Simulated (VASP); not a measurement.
Method: LDA (Ceperley-Alder, Perdew-Zunger), VASP's LDA PAW potentials (set 64) (plane waves; VASP).

Input for VASP

### KPOINTS
```
Automatic mesh
0
Gamma
5 7 7
0 0 0
```

POSCAR:
```
BAs
1
    4.8799238221     0.0000000000     0.0000000000
    0.0000000000     3.4561652137     0.0000000000
    0.0000000000     0.0000000000     3.3287025921
B As
2 2
Direct
  0.9986349104   0.0000000000   0.0000000000
  0.4986349104   0.5000000000   0.5000000000
  0.2513650896   0.0000000000   0.5000000000
  0.7513650896   0.5000000000   0.0000000000
```

**KPOINTS_OPT**
```
k-points along high-symmetry lines
15
Line-mode
Reciprocal
  0.000000   0.000000   0.000000 ! GAMMA
  0.500000   0.500000   0.000000 ! S

  0.000000   0.000000   0.000000 ! GAMMA
  0.000000   0.000000   0.500000 ! Z

  0.000000   0.000000   0.000000 ! GAMMA
  0.500000   0.000000   0.000000 ! X

  0.000000   0.000000   0.000000 ! GAMMA
  0.000000   0.500000   0.000000 ! Y

  0.000000   0.000000   0.000000 ! GAMMA
  0.500000   0.000000   0.500000 ! U

  0.000000   0.000000   0.000000 ! GAMMA
  0.000000   0.500000   0.500000 ! T

  0.500000   0.500000   0.000000 ! S
  0.500000   0.500000   0.500000 ! R

  0.000000   0.000000   0.500000 ! Z
  0.500000   0.500000   0.500000 ! R
```

**INCAR**
```
ALGO=Normal
EDIFF=1E-6
ENCUT=520
ISIF=2
ISMEAR=0
LASPH=.TRUE.
LCHARG=.FALSE.
LMAXMIX=4
LORBIT=11
LREAL=.FALSE.
LWAVE=.TRUE.
NELM=100
PREC=Accurate
SIGMA=0.05
SYSTEM=BAs
```

POTCAR, in this order: B As (LDA.64 set). Program: vasp_std.

Output

### OUTCAR
```
 ion  position               nearest neighbor table
   1  0.999  0.000  0.000-   3 2.07   3 2.07   4 2.11   4 2.11
   2  0.499  0.500  0.500-   4 2.07   4 2.07   3 2.11   3 2.11
   3  0.251  0.000  0.500-   1 2.07   1 2.07   2 2.11   2 2.11
   4  0.751  0.500  0.000-   2 2.07   2 2.07   1 2.11   1 2.11
  LATTYP: Found a simple orthorhombic cell.
 ALAT       =     3.3287025921
 B/A-ratio  =     1.0382919826
 C/A-ratio  =     1.4660137657
 Subroutine PRICEL returns following result:
  LATTYP: Found a body centered orthorhombic cell.
 ALAT       =     3.3287025921
 B/A-ratio  =     1.0382919826
 C/A-ratio  =     1.4660137657
 Subroutine GETGRP returns: Found  4 space group operations
The static configuration has the point symmetry C_2v.
The dynamic configuration has the point symmetry C_2v.
 Subroutine INISYM returns: Found  4 space group operations
 Subroutine IBZKPT returns following result:
 Found     48 irreducible k-points:

 Following reciprocal coordinates:
            Coordinates               Weight
  0.000000  0.000000  0.000000      1.000000
  0.200000  0.000000  0.000000      2.000000
  0.400000  0.000000  0.000000      2.000000
  0.000000  0.142857  0.000000      2.000000
  0.200000  0.142857  0.000000      4.000000
  0.400000  0.142857  0.000000      4.000000
  0.000000  0.285714  0.000000      2.000000
  0.200000  0.285714  0.000000      4.000000
  0.400000  0.285714  0.000000      4.000000
  0.000000  0.428571  0.000000      2.000000
  0.200000  0.428571  0.000000      4.000000
  0.400000  0.428571  0.000000      4.000000
  0.000000  0.000000  0.142857      2.000000
  0.200000  0.000000  0.142857      4.000000
  0.400000  0.000000  0.142857      4.000000
  0.000000  0.142857  0.142857      4.000000
  0.200000  0.142857  0.142857      8.000000
...
```

File OSZICAR:
```
       N       E                     dE             d eps       ncg     rms          rms(c)
DAV:   1     0.428297614381E+02    0.42830E+02   -0.69150E+03  1152   0.117E+03
DAV:   2    -0.237684354296E+02   -0.66598E+02   -0.61158E+02  1628   0.171E+02
DAV:   3    -0.270333502803E+02   -0.32649E+01   -0.32321E+01  1532   0.398E+01
DAV:   4    -0.270712412057E+02   -0.37891E-01   -0.37832E-01  1456   0.436E+00
DAV:   5    -0.270718877397E+02   -0.64653E-03   -0.64619E-03  1492   0.485E-01    0.680E+00
DAV:   6    -0.259117288814E+02    0.11602E+01   -0.23791E+00  1424   0.911E+00    0.328E+00
DAV:   7    -0.257697214463E+02    0.14201E+00   -0.34388E-01  1616   0.365E+00    0.118E+00
DAV:   8    -0.257441389367E+02    0.25583E-01   -0.39143E-02  1380   0.135E+00    0.173E-01
DAV:   9    -0.257440202848E+02    0.11865E-03   -0.17097E-03  1452   0.319E-01    0.649E-02
DAV:  10    -0.257440404432E+02   -0.20158E-04   -0.38826E-04  1444   0.111E-01    0.303E-02
DAV:  11    -0.257440303928E+02    0.10050E-04   -0.54592E-05  1444   0.518E-02    0.133E-02
DAV:  12    -0.257440303526E+02    0.40180E-07   -0.29078E-06  1340   0.125E-02
   1 F= -.25744030E+02 E0= -.25744030E+02  d E =-.467819E-11
       N       E                     dE             ncg
       N       E                     dE             ncg
       N       E                     dE             ncg
```

File OUTCAR:
```
------------------------ aborting loop because EDIFF is reached ----------------------------------------
  FORCE on cell =-STRESS in cart. coord.  units (eV):
  Direction    XX          YY          ZZ          XY          YZ          ZX
  --------------------------------------------------------------------------------------
  Total       -3.2538092     -3.7884294     -0.0081687      0.0000000      0.0000000      0.0000000
  in kB      -92.8581730   -108.1153234     -0.2331212      0.0000000      0.0000000      0.0000000
  external PRESSURE =     -67.0688725 kB  Pullay stress =       0.0000000 kB
  volume of cell :       56.14
      direct lattice vectors                 reciprocal lattice vectors
     4.879923822  0.000000000  0.000000000     0.204921232  0.000000000  0.000000000
     0.000000000  3.456165214  0.000000000     0.000000000  0.289338020  0.000000000
     0.000000000  0.000000000  3.328702592     0.000000000  0.000000000  0.300417346
  FREE ENERGIE OF THE ION-ELECTRON SYSTEM (eV)
  ---------------------------------------------------
  free  energy   TOTEN  =       -25.7440303526 eV

  energy  without entropy=      -25.7440303526  energy(sigma->0) =      -25.74403035

 total charge

# of ion       s       p       d       tot
------------------------------------------
    1        0.647   1.149   0.000   1.795
    2        0.647   1.149   0.000   1.795
    3        1.180   1.650   0.081   2.911
    4        1.180   1.650   0.081   2.911
--------------------------------------------------
tot          3.654   5.597   0.162   9.413
```
(Selected blocks of OUTCAR.)

The compound is BAs in the zinc blende structure. This cell is a film held at an in-plane strain of +3 % and +3 %.
